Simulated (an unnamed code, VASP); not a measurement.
# Al2O3 (liquid Al2O3 at 2500 K): VASP beside the unnamed code, part 2 of 2

One calculation is typed for both programs; each brings its own data sets. How far apart do they land? Of the first pair: The structure shown is the start of the unnamed-code relaxation below; VASP solves that cell, so the two are compared at the walk's first step.

VASP 6.6.1 and the unnamed code.

So far. Step 3 (VASP: single point, PBE, start cell, pair 1): The run ends at a pressure of 6.97 GPa, with forces up to 13 eV/Å.

### Step 4. Comparison

Known differences besides the potentials themselves: the cutoff is 420 eV in the unnamed code and 520 eV in VASP (PREC = Accurate, projectors in real space). Total energies have different zeros and are not compared.

Forces on 8 of the 95 atoms, those with the largest forces and the largest differences (eV/Å; atoms numbered as in POSCAR):

| atom | unnamed code x, y, z | VASP x, y, z |
| --- | --- | --- |
| Al8 | -5.890, -4.019, 3.905 | -6.024, -4.042, 3.921 |
| Al13 | 10.989, -1.190, 6.402 | 11.163, -1.178, 6.430 |
| Al24 | -5.233, -4.499, -4.232 | -5.286, -4.570, -4.280 |
| O44 | -5.399, 3.273, -7.671 | -5.482, 3.326, -7.782 |
| O52 | -7.322, -0.832, 3.321 | -7.461, -0.847, 3.401 |
| O63 | -2.751, 4.662, 5.527 | -2.793, 4.721, 5.636 |
| O64 | -1.761, -2.436, 3.552 | -1.842, -2.521, 3.647 |
| O68 | -3.965, -4.118, 4.907 | -4.036, -4.191, 4.982 |

The forces differ by 42 meV/Å r.m.s., which is 1.6 % of the r.m.s. force of 2.582 eV/Å (both taken over all components).

### Step 5. The unnamed code: relaxation, PBE

This run makes the geometry at which the two programs are then compared. The cell compared in this pair holds 1122.63 Å³, against 1144.81 Å³ for the pair before.

The structure compared here is the end of the unnamed-code relaxation.

This is the run of step 2 again, met here at its other cell.

### Step 6. VASP: single point, PBE, relaxed cell, pair 2

The same cell, functional, mesh and smearing now go to VASP, with its own data sets.

INCAR

```
SYSTEM = Al2O3
PREC = Accurate
ENCUT = 600
EDIFF = 1E-06
NELM = 120
ISMEAR = -1
SIGMA = 0.215
LREAL = Auto
ALGO = Normal
GGA = PE
NBANDS = 296
LORBIT = 11
LWAVE = .FALSE.
LCHARG = .FALSE.
ISIF = 2
LASPH = .TRUE.
GGA_COMPAT = .FALSE.
EFERMI = MIDGAP
NCORE = 2
```

POSCAR

```
Al2O3
1.0
   10.2721320000      0.2720910000     -0.0906850000
    0.2720910000     10.4661410000     -0.6982920000
   -0.0906850000     -0.6982920000     10.4964500000
Al O
38 57
Direct
    0.8256700000      0.0922800000      0.3134600000
    0.6055000000      0.7823800000      0.6221700000
    0.4964200000      0.5343200000      0.5182100000
    0.0474000000      0.3186300000      0.3038100000
    0.3873500000      0.7972200000      0.4065900000
    0.7577900000      0.0086700000      0.5814800000
    0.0663200000      0.4898200000      0.6097500000
    0.9970500000      0.5838000000      0.2864500000
    0.9652500000      0.0499400000      0.8054000000
    0.5641200000      0.4484100000      0.7792000000
    0.0324500000      0.2076200000      0.5139400000
    0.6600300000      0.9817300000      0.8344700000
    0.0972500000      0.9353100000      0.4605600000
    0.4566500000      0.0401900000      0.6354200000
    0.5036000000      0.2329400000      0.9786200000
    0.1990900000      0.8697300000      0.9518100000
    0.6897800000      0.3373200000      0.4084300000
    0.8701900000      0.5532700000      0.8055100000
    0.8228900000      0.2942700000      0.6752100000
    0.8018600000      0.1248400000      0.0103100000
    0.7480200000      0.6320100000      0.2804200000
    0.4193400000      0.3330900000      0.2671900000
    0.9018500000      0.7318400000      0.5589300000
    0.2230500000      0.5603200000      0.4166600000
    0.4628100000      0.7737400000      0.8972700000
    0.2904700000      0.5862200000      0.7206300000
    0.3574100000      0.0346900000      0.1259500000
    0.2442500000      0.1410500000      0.8809300000
    0.6837900000      0.3966700000      0.1535800000
    0.9926300000      0.2981800000      0.0472000000
[... 59 atom lines left out ...]
    0.3719600000      0.1709900000      0.2762400000
    0.3787400000      0.6410600000      0.4547800000
    0.8295300000      0.9769000000      0.8650500000
    0.0140800000      0.4294100000      0.1845800000
    0.6267600000      0.7526700000      0.3176800000
    0.1794000000      0.4710300000      0.7548200000
```

KPOINTS

```
Automatic mesh
0
Gamma
1 1 1
0 0 0
```

Potentials, in the order of the species: Al and O (PBE family, release 64).

Run with:

```
$ mpirun -np 8 vasp_gam
```

Numbers of over 12 decimals in the logs are rounded to 6 here.

Log:

```text
[... set-up lines as in an earlier step ...]
 entering main loop
       N       E                     dE             d eps       ncg     rms          rms(c)
DAV:   1     0.419503546570E+04    0.41950E+04   -0.28680E+05   600   0.169E+03
DAV:   2    -0.399683072424E+03   -0.45947E+04   -0.44096E+04   744   0.374E+02
DAV:   3    -0.788567368343E+03   -0.38888E+03   -0.38608E+03   696   0.114E+02
DAV:   4    -0.796242782283E+03   -0.76754E+01   -0.76444E+01   704   0.175E+01
[...]
DAV:  16    -0.692729835983E+03    0.27914E-05   -0.19832E-05   664   0.184E-02    0.865E-03
DAV:  17    -0.692729836508E+03   -0.52557E-06   -0.30549E-05   704   0.146E-02    0.687E-03
DAV:  18    -0.692729836265E+03    0.24348E-06   -0.44954E-06   656   0.537E-03
   1 F= -.69272984E+03 E0= -.69272678E+03  d E =-.611454E-02
```

From OUTCAR (step 6):

```text
  Total       -1.8751699     -1.9680731     -1.8300470      0.0818790      0.0500364      0.0507057
  in kB       -2.6761719     -2.8087599     -2.6117742      0.1168547      0.0714100      0.0723653
  external PRESSURE =      -2.6989020 kB  Pullay stress =       0.0000000 kB

  FREE ENERGIE OF THE ION-ELECTRON SYSTEM (eV)
  ---------------------------------------------------
  free  energy   TOTEN  =      -692.7298362649 eV

  energy  without entropy=     -692.7237217216  energy(sigma->0) =     -692.72677899

[... 1 part as in an earlier step ...]

[... 2 further parts left out ...]
[key lines of the parts left out:]
E-fermi :   4.9584
```

The run ends at a pressure of -0.27 GPa, with forces up to 0.044 eV/Å.

### Step 7. Side by side

What differs besides the data sets and the points named for the pairs above, as far as they apply: the cutoff is 420 eV in the unnamed code and 600 eV in VASP (PREC = Accurate, projectors in real space). Total energies have different zeros and are not compared.

Compared:

```
              quantity  unnamed  VASP  difference
        pressure (GPa)    0.01  -0.27       +0.28
gap on the k mesh (eV)   3.425  3.407      +0.017
```

The largest component of a force difference here is 28 meV/Å. A gap on the mesh is an upper bound, since the band edges may lie between its points.

### Step 8. Summary of results

* r.m.s. force difference (single point, PBE, start cell, pair 1): 1.6 % of the r.m.s. force
* difference in gap on the k mesh (single point, PBE, relaxed cell, pair 2): 0.017 eV
* r.m.s. force difference (single point, PBE, relaxed cell, pair 2): 9.8 meV/Å

The r.m.s. force difference is 9.8 meV/Å (single point, PBE, relaxed cell, pair 2), within the 12 meV/Å picked in this series as the mark of a large difference. Such differences can come from data sets, numerical settings and the points named under the comparisons, not from the functional's error against experiment.

[Lines on the potential files, build, host, timing and source positions are cut from VASP's logs without a mark.]

[Logs are printed without paths, hosts, clocks, repeated set-up lines and the standing remarks that a program may print on its own settings, such as how far it seeks lower states.]

[Hosts, paths, dates, database ids (printed as entryN), source tags and the programs' standing remarks are cut or masked in the printed files.]

[VASP runs that did not converge can be left out without a line of their own.]
